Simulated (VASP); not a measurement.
Input for VASP

File POSCAR:
```
Sn
1
   -2.9733000000     2.9733000000     1.6218000000
    2.9733000000    -2.9733000000     1.6218000000
    2.9733000000     2.9733000000    -1.6218000000
Sn
3
Direct
  0.2500000000   0.7500000000   0.5000000000
  0.0000000000   0.0000000000   0.0000000000
  0.0500000000   0.0500000000   0.0500000000
```

**KPOINTS**
```
Automatic mesh
0
Gamma
10 10 10
0 0 0
```

INCAR:
```
SYSTEM = Sn
PREC = Accurate
ENCUT = 400
EDIFF = 1E-6
NELM = 40
ALGO = Normal
LREAL = .FALSE.
LASPH = .TRUE.
ISMEAR = 1
SIGMA = 0.1
GGA = PE
LMAXMIX = 4
LWAVE = .FALSE.
LCHARG = .FALSE.
ISIF = 2
```

POTCAR, in this order: Sn_d (PBE.64 set). Program: vasp_std.

What VASP printed:

### standard output
```
 POSCAR found type information on POSCAR Sn
 POSCAR found :  1 types and       3 ions
 Reading from existing POTCAR
 Reading from existing POTCAR
 LDA part: xc-table for (Slater+PW92), standard interpolation

 -----------------------------------------------------------------------------
|                                                                             |
|           W    W    AA    RRRRR   N    N  II  N    N   GGGG   !!!           |
|           W    W   A  A   R    R  NN   N  II  NN   N  G    G  !!!           |
|           W    W  A    A  R    R  N N  N  II  N N  N  G       !!!           |
|           W WW W  AAAAAA  RRRRR   N  N N  II  N  N N  G  GGG   !            |
|           WW  WW  A    A  R   R   N   NN  II  N   NN  G    G                |
|           W    W  A    A  R    R  N    N  II  N    N   GGGG   !!!           |
|                                                                             |
|     The distance between some ions is very small. Please check the          |
|     nearest-neighbor list in the OUTCAR file.                               |
|     I HOPE YOU KNOW WHAT YOU ARE DOING!                                     |
|                                                                             |
 -----------------------------------------------------------------------------

 POSCAR, INCAR and KPOINTS ok, starting setup
 WAVECAR not read
 entering main loop
       N       E                     dE             d eps       ncg     rms          rms(c)

 -----------------------------------------------------------------------------
|                                                                             |
|     EEEEEEE  RRRRRR   RRRRRR   OOOOOOO  RRRRRR      ###     ###     ###     |
|     E        R     R  R     R  O     O  R     R     ###     ###     ###     |
|     E        R     R  R     R  O     O  R     R     ###     ###     ###     |
|     EEEEE    RRRRRR   RRRRRR   O     O  RRRRRR       #       #       #      |
|     E        R   R    R   R    O     O  R   R                               |
|     E        R    R   R    R   O     O  R    R      ###     ###     ###     |
|     EEEEEEE  R     R  R     R  OOOOOOO  R     R     ###     ###     ###     |
|                                                                             |
|     EDDAV: Call to ZHEGV failed. Returncode = 13 2 16                       |
|                                                                             |
|       ---->  I REFUSE TO CONTINUE WITH THIS SICK JOB ... BYE!!! <----       |
|                                                                             |
 -----------------------------------------------------------------------------
```

From input and log, find the fault in this run and mend it.

The cause: one atom is typed twice, on or next to the same site. VASP stops with an error: EDDAV: Call to ZHEGV failed. Returncode = 13 2 16 ----> I REFUSE TO CONTINUE WITH THIS SICK JOB ... BYE!!! <---- To mend it, correct POSCAR.
### POSCAR
```
Sn
1
   -2.9733000000     2.9733000000     1.6218000000
    2.9733000000    -2.9733000000     1.6218000000
    2.9733000000     2.9733000000    -1.6218000000
Sn
2
Direct
  0.2500000000   0.7500000000   0.5000000000
  0.0000000000   0.0000000000   0.0000000000
```
The mended run (PBE GGA, plane waves, VASP's PBE PAW potentials (set 64)) converges, and its OSZICAR ends with
```
   1 F= -.76095122E+01 E0= -.76093916E+01  d E =-.361571E-03
```

The compound is Sn in the beta structure. The cell was not relaxed at this level.
